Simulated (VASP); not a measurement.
# SrGeTe3 (perovskite type (invented)) (Pm-3m) in VASP: a series of runs

SrGeTe3 (perovskite type (invented)) is run at these levels: PBE; tasks: single point, relaxation of cell and atoms.

All numbers are computed with VASP 6.6.1; they aren't measurements. Logs are shortened: lines on timing, memory, paths and dates and some standing lists are left out, and cuts for length are marked.

## 1. The cell of the first run

It takes space group Pm-3m (No. 221, cubic). The conventional cell has a = 5.513 Å, b = 5.513 Å, c = 5.513 Å, α = 90.00°, β = 90.00°, γ = 90.00°. Sr (site symmetry m-3m) has 12 Te at 3.90 Å and 8 Ge at 4.77 Å within 5.1 Å. Within 3.6 Å of Ge (site symmetry m-3m) lie 6 Te at 2.76 Å. Te (site symmetry 4/mmm) has 2 Ge at 2.76 Å within 3.6 Å.

## 2. Single point, PBE

Contents of INCAR:

```
PREC = Accurate
ENCUT = 520
EDIFF = 1E-6
ISMEAR = 0
SIGMA = 0.1
LREAL = F
LASPH = T
NELM = 60
ALGO = Normal
ISIF = 2
LWAVE = F
LCHARG = F
GGA = PE
NBANDS = 29
```

Contents of KPOINTS:

```
Automatic mesh
0
Gamma
  6 6 6
```

Contents of POSCAR:

```
SrGeTe3
1.0
    5.5134331239      0.0000000000      0.0000000000
    0.0000000000      5.5134331239      0.0000000000
    0.0000000000      0.0000000000      5.5134331239
Sr Ge Te
1 1 3
Direct
    0.0000000000      0.0000000000      0.0000000000
    0.5000000000      0.5000000000      0.5000000000
    0.5000000000      0.5000000000      0.0000000000
    0.5000000000      0.0000000000      0.5000000000
    0.0000000000      0.5000000000      0.5000000000
```

Potentials or basis: VASP PAW PBE potentials, release 64 (Sr_sv, Ge_d, Te).

Run with:

```console
$ cat potpaw_PBE.64/Sr_sv/POTCAR potpaw_PBE.64/Ge_d/POTCAR potpaw_PBE.64/Te/POTCAR > POTCAR
$ mpirun -np 1 vasp_std > vasp.out
```

OUTCAR:

```text
PREC = Accurate
   ENCUT = 520
   EDIFF = 1E-6
   ISMEAR = 0
   LREAL = F
   LASPH = T
   NELM = 60
   ISIF = 2
   GGA = PE

 ion  position               nearest neighbor table
   1  0.000  0.000  0.000-   3 3.90   4 3.90   5 3.90   4 3.90   5 3.90   3 3.90   5 3.90   5 3.90
                             3 3.90   4 3.90   4 3.90   3 3.90
   2  0.500  0.500  0.500-   3 2.76   4 2.76   5 2.76   3 2.76   4 2.76   5 2.76
   3  0.500  0.500  0.000-   2 2.76   2 2.76   1 3.90   1 3.90   1 3.90   1 3.90
   4  0.500  0.000  0.500-   2 2.76   2 2.76   1 3.90   1 3.90   1 3.90   1 3.90
   5  0.000  0.500  0.500-   2 2.76   2 2.76   1 3.90   1 3.90   1 3.90   1 3.90

  LATTYP: Found a simple cubic cell.
 ALAT       =     5.5134331239

  Lattice vectors:

 A1 = (   5.5134331239,   0.0000000000,   0.0000000000)
 A2 = (   0.0000000000,   5.5134331239,   0.0000000000)
 A3 = (   0.0000000000,   0.0000000000,   5.5134331239)

Analysis of symmetry for initial positions (statically):
=====================================================================
 Subroutine PRICEL returns:
 Original cell was already a primitive cell.

 Routine SETGRP: Setting up the symmetry group for a
 simple cubic supercell.

 Subroutine GETGRP returns: Found 48 space group operations
 (whereof 48 operations were pure point group operations)
 out of a pool of 48 trial point group operations.

The static configuration has the point symmetry O_h .

Analysis of symmetry for dynamics (positions and initial velocities):
=====================================================================
 Subroutine PRICEL returns:
 Original cell was already a primitive cell.

 Routine SETGRP: Setting up the symmetry group for a
 simple cubic supercell.

 Subroutine GETGRP returns: Found 48 space group operations
 (whereof 48 operations were pure point group operations)
 out of a pool of 48 trial point group operations.

The dynamic configuration has the point symmetry O_h .

 Subroutine INISYM returns: Found 48 space group operations
 (whereof 48 operations are pure point group operations),
 and found     1 'primitive' translations

----------------------------------------------------------------------------------------

                                     Primitive cell

  volume of cell :     167.5970

  direct lattice vectors                    reciprocal lattice vectors
     5.513433124  0.000000000  0.000000000     0.181375194  0.000000000  0.000000000
     0.000000000  5.513433124  0.000000000     0.000000000  0.181375194  0.000000000
     0.000000000  0.000000000  5.513433124     0.000000000  0.000000000  0.181375194

  length of vectors
     5.513433124  5.513433124  5.513433124     0.181375194  0.181375194  0.181375194

  position of ions in fractional coordinates (direct lattice)
     0.000000000  0.000000000  0.000000000
     0.500000000  0.500000000  0.500000000
     0.500000000  0.500000000  0.000000000
     0.500000000  0.000000000  0.500000000
     0.000000000  0.500000000  0.500000000

  ion indices of the primitive-cell ions
   primitive index   ion index
                 1           1
                 2           2
                 3           3
                 4           4
                 5           5

----------------------------------------------------------------------------------------

 KPOINTS: Automatic mesh

Automatic generation of k-mesh.
 Grid dimensions read from file:
 generate k-points for:    6    6    6

 Generating k-lattice:

  Cartesian coordinates                     Fractional coordinates (reciprocal lattice)
     0.030229199  0.000000000  0.000000000     0.166666667  0.000000000  0.000000000
     0.000000000  0.030229199  0.000000000     0.000000000  0.166666667  0.000000000
     0.000000000  0.000000000  0.030229199     0.000000000  0.000000000  0.166666667

  Length of vectors
     0.030229199  0.030229199  0.030229199

  Shift w.r.t. Gamma in fractional coordinates (k-lattice)
     0.000000000  0.000000000  0.000000000

 Subroutine IBZKPT returns following result:
 ===========================================

 Found     20 irreducible k-points:

 Following reciprocal coordinates:
            Coordinates               Weight
  0.000000  0.000000  0.000000      1.000000
  0.166667  0.000000  0.000000      6.000000
  0.333333  0.000000  0.000000      6.000000
  0.500000  0.000000  0.000000      3.000000
  0.166667  0.166667  0.000000     12.000000
  0.333333  0.166667  0.000000     24.000000
[... 12 lines left out ...]
  0.500000  0.500000  0.333333      6.000000
  0.500000  0.500000  0.500000      1.000000
   k-points           NKPTS =     20   k-points in BZ     NKDIM =     20   number of bands    NBANDS=     29
   number of dos      NEDOS =    301   number of ions     NIONS =      5
   total plane-waves  NPLWV =  74088
   dimension x,y,z NGX =    42 NGY =   42 NGZ =   42
   dimension x,y,z NGXF=    84 NGYF=   84 NGZF=   84
   ions per type =               1   1   3
   NGX,Y,Z   is equivalent  to a cutoff of  12.66, 12.66, 12.66 a.u.
   NGXF,Y,Z  is equivalent  to a cutoff of  25.33, 25.33, 25.33 a.u.
 SYSTEM =  unknown system
   PREC   = accura    normal or accurate (medium, high low for compatibility)
   ISTART =      0    job   : 0-new  1-cont  2-samecut
   ICHARG =      2    charge: 1-file 2-atom 10-const
   ISPIN  =      1    spin polarized calculation?
   LNONCOLLINEAR =      F non collinear calculations
   LSORBIT =      F    spin-orbit coupling
   LASPH  =      T    aspherical Exc in radial PAW
   ENCUT  =  520.0 eV  38.22 Ry    6.18 a.u.  10.25 10.25 10.25*2*pi/ulx,y,z
   NELM   =     60;   NELMIN=  2; NELMDL= -5     # of ELM steps
   EDIFF  = 0.1E-05   stopping-criterion for ELM
   LREAL  =      F    real-space projection
   EDIFFG = 0.1E-04   stopping-criterion for IOM
   NSW    =      0    number of steps for IOM
   IBRION =     -1    ionic relax: 0-MD 1-quasi-New 2-CG
   NFREE  =      0    steps in history (QN), initial steepest desc. (CG)
   ISIF   =      2    stress and relaxation
   ISYM   =      2    0-nonsym 1-usesym 2-fastsym
   POTIM  = 0.5000    time-step for ionic-motion
   TEBEG  =    0.0;   TEEND  =   0.0 temperature during run
   PSTRESS=    0.0 pullay stress
   NELECT =      42.0000    total number of electrons
   NUPDOWN=      -1.0000    fix difference up-down
   EMIN   =  10.00;   EMAX   =-10.00  energy-range for DOS
   EFERMI =   0.00;   METHOD = LEGACY
   ISMEAR =     0;   SIGMA  =   0.10  broadening in eV -4-tet -1-fermi 0-gaus
   EFERMI_NEDOS =   21; number of points for ismear=-14 and -15
   IALGO  =     38    algorithm
   IMIX   =      4    mixing-type and parameters
     AMIX     =   0.40;   BMIX     =  1.00
     AMIX_MAG =   1.60;   BMIX_MAG =  1.00
  volume/ion in A,a.u.               =      33.52       226.20
  Fermi-wavevector in a.u.,A,eV,Ry     =   1.032133  1.950449 14.494277  1.065299
  Thomas-Fermi vector in A             =   2.166316
   LORBIT       =      0    0 simple, 1 ext, 2 COOP (PROOUT), +10 PAW based schemes
   GGA     = PE    functional components
   LHFCALC =     F    Hartree Fock is set to
   AEXX    =    0.0000 exact exchange contribution
   IVDW    =     0    specifies the selected vdW correction
   LEPSILON=     F    determine dielectric tensor
   LRPA    =     F    only Hartree local field effects (RPA)
 non-spin polarized calculation
 Gauss-broadening in eV      SIGMA  =   0.10
  energy-cutoff  :      520.00
  volume of cell :      167.60
 maximum number of plane-waves:      4632
 NGX is ok and might be reduce to    42
   NGX = 21   NGY = 21   NGZ = 21

 number of electron      42.0000021 magnetization

 Free energy of the ion-electron system (eV)
  ---------------------------------------------------
  ext. energy  EPLUGINS =         0.00000000
  ---------------------------------------------------
  free energy    TOTEN  =       -17.68465616 eV

  energy without entropy =      -17.66405541  energy(sigma->0) =      -17.67435578

 E-fermi :   4.4646     XC(G=0):  -8.9232

 val. band max:        4.3117749389   @ k =   0.5000   0.3333   0.3333
 cond. band min:       4.4715885820   @ k =   0.3333   0.3333   0.3333
 fundamental gap:      0.1598136431
 Fermi energy:         4.4646290359

 k-point     1 :       0.0000    0.0000    0.0000
  band No.  band energies     occupation
      1     -31.8561      2.00000
      2     -20.3029      2.00000
      3     -20.3029      2.00000
      4     -20.2763      2.00000
      5     -20.2763      2.00000
      6     -20.2763      2.00000
[... 21 lines left out ...]
     28       7.1350      0.00000
     29      10.2266      0.00000

 k-point     2 :       0.1667    0.0000    0.0000
  band No.  band energies     occupation
      1     -31.8560      2.00000
      2     -20.3029      2.00000
      3     -20.3029      2.00000
      4     -20.2764      2.00000
      5     -20.2764      2.00000
      6     -20.2763      2.00000
[... 21 lines left out ...]
     28       7.5509      0.00000
     29       9.9233      0.00000

 k-point     3 :       0.3333    0.0000    0.0000
  band No.  band energies     occupation
      1     -31.8560      2.00000
      2     -20.3030      2.00000
      3     -20.3029      2.00000
      4     -20.2765      2.00000
      5     -20.2765      2.00000
      6     -20.2763      2.00000
[... 21 lines left out ...]
     28       8.4563      0.00000
     29       8.5537      0.00000

 k-point     4 :       0.5000    0.0000    0.0000
  band No.  band energies     occupation
      1     -31.8560      2.00000
      2     -20.3030      2.00000
      3     -20.3029      2.00000
      4     -20.2766      2.00000
      5     -20.2766      2.00000
      6     -20.2763      2.00000
[... 469 lines left out ...]
     28       8.3668      0.00000
     29       8.4435      0.00000

 k-point    19 :       0.5000    0.5000    0.3333
  band No.  band energies     occupation
      1     -31.8558      2.00000
      2     -20.3030      2.00000
      3     -20.3030      2.00000
      4     -20.2768      2.00000
      5     -20.2768      2.00000
      6     -20.2768      2.00000
[... 21 lines left out ...]
     28       8.1633      0.00000
     29       8.2413      0.00000

 k-point    20 :       0.5000    0.5000    0.5000
  band No.  band energies     occupation
      1     -31.8558      2.00000
      2     -20.3030      2.00000
      3     -20.3030      2.00000
      4     -20.2768      2.00000
      5     -20.2768      2.00000
      6     -20.2768      2.00000
[... 21 lines left out ...]
     28       7.8440      0.00000
     29       7.8441      0.00000

------------------------ aborting loop because EDIFF is reached ----------------------------------------

  FORCE on cell =-STRESS in cart. coord.  units (eV):
  Direction    XX          YY          ZZ          XY          YZ          ZX
  --------------------------------------------------------------------------------------
  -------------------------------------------------------------------------------------
  Total        0.0156150      0.0156150      0.0156150     -0.0000000     -0.0000000      0.0000000
  in kB        0.1492743      0.1492743      0.1492743     -0.0000000     -0.0000000      0.0000000
  external PRESSURE =       0.1492743 kB  Pullay stress =       0.0000000 kB

 VOLUME and BASIS-vectors are now :
 -----------------------------------------------------------------------------
  energy-cutoff  :      520.00
  volume of cell :      167.60
      direct lattice vectors                 reciprocal lattice vectors
     5.513433124  0.000000000  0.000000000     0.181375194  0.000000000  0.000000000
     0.000000000  5.513433124  0.000000000     0.000000000  0.181375194  0.000000000
     0.000000000  0.000000000  5.513433124     0.000000000  0.000000000  0.181375194

 POSITION                                       TOTAL-FORCE (eV/Angst)
 -----------------------------------------------------------------------------------
      0.00000      0.00000      0.00000         0.000000      0.000000      0.000000
      2.75672      2.75672      2.75672         0.000000      0.000000      0.000000
      2.75672      2.75672      0.00000         0.000000      0.000000      0.000000
      2.75672      0.00000      2.75672         0.000000      0.000000      0.000000
      0.00000      2.75672      2.75672         0.000000      0.000000      0.000000
 -----------------------------------------------------------------------------------
    total drift:                                0.000000     -0.000000     -0.000000

  FREE ENERGIE OF THE ION-ELECTRON SYSTEM (eV)
  ---------------------------------------------------
  free  energy   TOTEN  =       -17.6846561576 eV

  energy  without entropy=      -17.6640554074  energy(sigma->0) =      -17.67435578
```

It took 40 s on 1 thread of Intel Xeon 6975P-C (Granite Rapids), shared host; peak memory 0.31 GiB.

Results:

| Property | Result |
| --- | --- |
| Free energy | -17.6847 eV |
| Pressure | 0.0 GPa |
| Band gap on the k mesh | zero (band 21 reaches 5.09 eV, above the bottom of band 22 at 3.67 eV) |

Caveat: spin-orbit coupling is left out, which moves the levels of the heavy elements.

## 3. Relaxation of cell and atoms, PBE

This run uses another cell than the first one, of 40.66 Å³/atom, 1.213 times its volume.

Contents of INCAR:

```
ALGO     = Normal         # electronic algorithm
EDIFF    = 1E-6           # SCF threshold, eV
EDIFFG   = -0.005         # ionic threshold
ENCUT    = 600            # plane-wave cutoff, eV
GGA      = PE             # functional
IBRION   = 2              # ionic algorithm
ISIF     = 3              # what is computed and relaxed
ISMEAR   = 0              # smearing method
LASPH    = True           # aspherical terms in the spheres
LCHARG   = False          # write CHGCAR
LREAL    = False          # projectors in reciprocal space
LWAVE    = False          # write WAVECAR
NELM     = 100            # most SCF steps
NSW      = 100            # ionic steps
PREC     = Accurate       # precision mode
SIGMA    = 0.1            # smearing width, eV
```

Contents of KPOINTS:

```
k-points
0
Gamma
  6 6 6
```

POSCAR: that of step 2 with these lines changed.

```diff
@@ -2,5 +2,5 @@
 1.0
-    5.5134331239      0.0000000000      0.0000000000
-    0.0000000000      5.5134331239      0.0000000000
-    0.0000000000      0.0000000000      5.5134331239
+    5.8800000000      0.0000000000      0.0000000000
+    0.0000000000      5.8800000000      0.0000000000
+    0.0000000000      0.0000000000      5.8800000000
 Sr Ge Te
```

Potentials or basis: VASP PAW PBE potentials, release 64 (Sr_sv, Ge_d, Te).

Run with:

```console
$ cat potpaw_PBE.64/Sr_sv/POTCAR potpaw_PBE.64/Ge_d/POTCAR potpaw_PBE.64/Te/POTCAR > POTCAR
$ mpirun -np 1 vasp_std > vasp.out
```

It took 2.9 min on 1 thread of Intel Xeon 6975P-C (Granite Rapids), shared host; peak memory 0.43 GiB.

Results (log left out):

```yaml
Free_energy: -17.6867 eV
Relaxed_volume: 33.54 Å³/atom
Relaxed_cell: a = 5.515 Å, b = 5.515 Å, c = 5.515 Å, α = 90.00°, β = 90.00°, γ = 90.00°
Space_group_after_relaxing_to_0.05_Å: Pm-3m (No. 221)
Energy_gained_by_relaxing: 125.5 meV/atom
Ionic_steps: 5
Pressure_after_relaxing: 0.0 GPa
Band_gap_on_the_k_mesh: zero (band 21 reaches 5.08 eV, above the bottom of band 22 at 3.67 eV)
```

Step by step:
| step | energy change (eV) | largest force (eV/Å) | pressure (GPa) | volume (Å³) |
| --- | --- | --- | --- | --- |
| 1 | 0.0000 | 0.0000 | -4.70 | 203.30 |
| 2 | -0.6230 | 0.0000 | -0.55 | 170.22 |
| 3 | -0.6275 | 0.0000 | -0.05 | 167.82 |
| 4 | -0.6273 | 0.0000 | 0.11 | 167.15 |
| 5 | -0.6275 | 0.0000 | 0.00 | 167.71 |

Final structure:
```xyz
5
Lattice="5.5147 0.0000 0.0000 0.0000 5.5147 0.0000 0.0000 0.0000 5.5147" Properties=species:S:1:pos:R:3 pbc="T T T"
Sr    0.0000    5.5147    5.5147
Ge    2.7573    2.7573    2.7573
Te    2.7573    2.7573    0.0000
Te    2.7573    5.5147    2.7573
Te    0.0000    2.7573    2.7573
```

Levels at points of the mesh, in eV from the Fermi level:
```
           k point  band 17  band 18  band 19  band 20  band 21  band 22  band 23  band 24  band 25
(0.00, 0.00, 0.00)    -0.84    -0.84    -0.84    -0.58    -0.58    -0.58     1.81     2.32     2.32
(0.50, 0.00, 0.00)    -1.70    -1.70    -1.63    -0.84    -0.84     0.36     1.22     3.11     3.88
(0.50, 0.50, 0.00)    -1.84    -1.80    -1.80    -0.52     0.46     1.04     1.49     1.49     2.98
(0.50, 0.50, 0.50)    -0.48    -0.48     0.62     0.62     0.62     1.24     1.24     1.24     1.33
```

Caveat: the volume moved by over 15 % at a fixed basis, so the end points are rough; spin-orbit coupling is left out, which moves the levels of the heavy elements.
